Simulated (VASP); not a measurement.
# CIBrF₂: constrained RPA: how the levels kept from screening move one pair's Coulomb integrals

CIBrF₂, molecule in box, 5 atoms in the cell. PBE, constrained RPA for the effective Coulomb interaction; PAW potentials F_GW, C_GW, Br_GW, I_GW (PBE set).

Room added around the molecule (Å): 8; Target states: HOMO and LUMO; Empty bands asked for: 361; Cutoff of the response function (eV): 80.

## Input

INCAR.step1:
```
SYSTEM = CIBrF2
ENCUT = 490
PREC = Accurate
ISMEAR = -1
SIGMA = 0.02
LASPH = .True.
EDIFF = 1E-7
GGA = PE
ALGO = Normal
NELM = 150
LWAVE = .True.
LCHARG = .False.
```

INCAR.step2, as INCAR.step1 but for:
```
- NELM = 150
+ NELM = 40
+ NELMIN = 12
+ NBANDS = 377
+ LOPTICS = .True.
```

INCAR.step3:
```
SYSTEM = CIBrF2
ENCUT = 490
PREC = Accurate
ISMEAR = -1
SIGMA = 0.02
LASPH = .True.
GGA = PE
ALGO = CRPA
NBANDS = 380
ENCUTGW = 80
PRECFOCK = Fast
LOCALIZED_BASIS = BLOCH
LWAVE = .False.
LCHARG = .False.
NTARGET_STATES = 16 17
```

INCAR.step4, as INCAR.step3 but for:
```
+ NCRPA_BANDS = 16 17
```

INCAR.step5 to INCAR.step6 change the same tag again: NCRPA_BANDS = 15 16 17 18, 14 15 16 17 18 19.

KPOINTS:
```
k-points
0
Gamma
  1 1 1
```

POSCAR:
```
CIBrF2
1.0
   10.8200000000      0.0000000000      0.0000000000
    0.0000000000     10.7300000000      0.0000000000
    0.0000000000      0.0000000000     10.3300000000
F C Br I
2 1 1 1
Direct
    0.3695147900      0.5943569400      0.4738625300
    0.4771580400      0.4928192000      0.6128170400
    0.4688216200      0.5232851800      0.4886640800
    0.4488216200      0.3730149200      0.3871829600
    0.6304852100      0.6269850800      0.4330203300
```

Commands (each step's output is kept before the next begins):
```
cat potpaw_PBE.64/F_GW/POTCAR potpaw_PBE.64/C_GW/POTCAR potpaw_PBE.64/Br_GW/POTCAR potpaw_PBE.64/I_GW/POTCAR > POTCAR
cp INCAR.step1 INCAR
mpirun -np 4 vasp_std > vasp.out
cp INCAR.step2 INCAR
mpirun -np 4 vasp_std > vasp.out
cp INCAR.step3 INCAR
mpirun -np 4 vasp_std > vasp.out
rm WFULL*.tmp
cp INCAR.step4 INCAR
mpirun -np 4 vasp_std > vasp.out
rm WFULL*.tmp
cp INCAR.step5 INCAR
mpirun -np 4 vasp_std > vasp.out
rm WFULL*.tmp
cp INCAR.step6 INCAR
mpirun -np 4 vasp_std > vasp.out
```

## Result

- Smallest screened Coulomb mean in the table (eV): 6.28
- Largest (eV): 6.30

The same integrals with different levels kept from screening:

| Transitions left out of the screening | Number of target states | Screened Coulomb mean (eV) | Screened exchange between states (eV) | Bare exchange between states (eV) |
|---|---|---|---|---|
| nothing | 2 | 6.28 | 0.20 | 0.37 |
| HOMO and LUMO (bands 16 to 17) | 2 | 6.29 | 0.24 | 0.37 |
| HOMO-1 to LUMO+1 (bands 15 to 18) | 2 | 6.29 | 0.24 | 0.37 |
| HOMO-2 to LUMO+2 (bands 14 to 19) | 2 | 6.30 | 0.25 | 0.37 |

Target levels:

| Band | Energy (eV) | Occupation |
|---|---|---|
| 16 | -6.14 | 1.00 |
| 17 | -2.51 | 0.00 |

VASP 6.6.1 took 452 s on 4 cores (Intel Xeon Platinum 8259CL @ 2.50GHz (Skylake/Cascade Lake)), a shared host.
